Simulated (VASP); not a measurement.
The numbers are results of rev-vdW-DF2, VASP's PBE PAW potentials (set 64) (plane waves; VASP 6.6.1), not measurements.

The input files of a VASP run:

File POSCAR:
```
PbI2
1
    2.2905643058    -3.9673739166    -0.0000000000
    2.2905643058     3.9673739166     0.0000000000
   -0.0000000000     0.0000000000     7.0288261721
Pb I
1 2
Direct
  1.0000000000   1.0000000000   1.0000000000
  0.3333330000   0.6666670000   0.2687932092
  0.6666670000   0.3333330000   0.7312067908
```

File KPOINTS:
```
Automatic
0
Gamma
  5 5 3
```

INCAR:
```
NSW=60   # most ionic steps
NELM=100
ISIF=3   # ions, shape and volume
SIGMA=0.05
LUSE_VDW=.TRUE.
AGGAC=0.0
LWAVE=.FALSE.
EDIFFG=-0.02
LREAL=.FALSE.   # projection in real space or not
ALGO=Normal   # blocked Davidson
ZAB_VDW=-1.8867
LCHARG=.FALSE.
EDIFF=1E-6
IBRION=2
LMAXMIX=4   # l cut-off of mixed one-centre charges
GGA=MK
PARAM1=0.1234568
LASPH=.TRUE.
SYSTEM=PbI2
PARAM2=0.7114
PREC=Accurate
ENCUT=520   # plane-wave cut-off (eV)
ISMEAR=0   # Gaussian
```

POTCAR, in this order: Pb_d I (PBE.64 set). Program: vasp_std.

What VASP printed:

### OSZICAR
```
       N       E                     dE             d eps       ncg     rms          rms(c)
DAV:   1     0.246404490797E+03    0.24640E+03   -0.12029E+04   432   0.138E+03
DAV:   2     0.220568904949E+02   -0.22435E+03   -0.21814E+03   480   0.331E+02
DAV:   3    -0.161384033408E+01   -0.23671E+02   -0.23450E+02   576   0.115E+02
DAV:   4    -0.246973861866E+01   -0.85590E+00   -0.85433E+00   580   0.249E+01
DAV:   5    -0.248451680086E+01   -0.14778E-01   -0.14777E-01   528   0.312E+00    0.331E+00
DAV:   6    -0.228454379673E+01    0.19997E+00   -0.53515E-01   540   0.501E+00    0.221E+00
DAV:   7    -0.227977927314E+01    0.47645E-02   -0.17577E-01   512   0.211E+00    0.103E+00
DAV:   8    -0.228190220958E+01   -0.21229E-02   -0.22016E-02   444   0.141E+00    0.192E-01
DAV:   9    -0.228186217475E+01    0.40035E-04   -0.35846E-03   480   0.471E-01    0.868E-02
DAV:  10    -0.228196946410E+01   -0.10729E-03   -0.38209E-04   444   0.161E-01    0.286E-02
DAV:  11    -0.228198558245E+01   -0.16118E-04   -0.45350E-05   488   0.434E-02    0.127E-02
DAV:  12    -0.228198514057E+01    0.44188E-06   -0.10339E-05   488   0.207E-02    0.379E-03
DAV:  13    -0.228198509724E+01    0.43332E-07   -0.63657E-07   228   0.495E-03
   1 F= -.22819851E+01 E0= -.22819851E+01  d E =-.228199E+01
```

**OUTCAR**
```
------------------------ aborting loop because EDIFF is reached ----------------------------------------
  FORCE on cell =-STRESS in cart. coord.  units (eV):
  Direction    XX          YY          ZZ          XY          YZ          ZX
  --------------------------------------------------------------------------------------
  Total       -0.0332511     -0.0332511     -0.0103111      0.0000000     -0.0000000      0.0000000
  in kB       -0.4170207     -0.4170208     -0.1293176      0.0000000     -0.0000000      0.0000000
  external PRESSURE =      -0.3211197 kB  Pullay stress =       0.0000000 kB
  volume of cell :      127.75
      direct lattice vectors                 reciprocal lattice vectors
     2.290564306 -3.967373917  0.000000000     0.218286821 -0.126027950  0.000000000
     2.290564306  3.967373917  0.000000000     0.218286821  0.126027950  0.000000000
     0.000000000  0.000000000  7.028826172     0.000000000  0.000000000  0.142271266
  FREE ENERGIE OF THE ION-ELECTRON SYSTEM (eV)
  ---------------------------------------------------
  free  energy   TOTEN  =        -2.2819850972 eV

  energy  without entropy=       -2.2819850972  energy(sigma->0) =       -2.28198510

 reached required accuracy - stopping structural energy minimisation
```
(Selected blocks of OUTCAR.)

The compound is PbI2 in the 1T layered structure. It was relaxed first. The start is the result of an earlier pass.
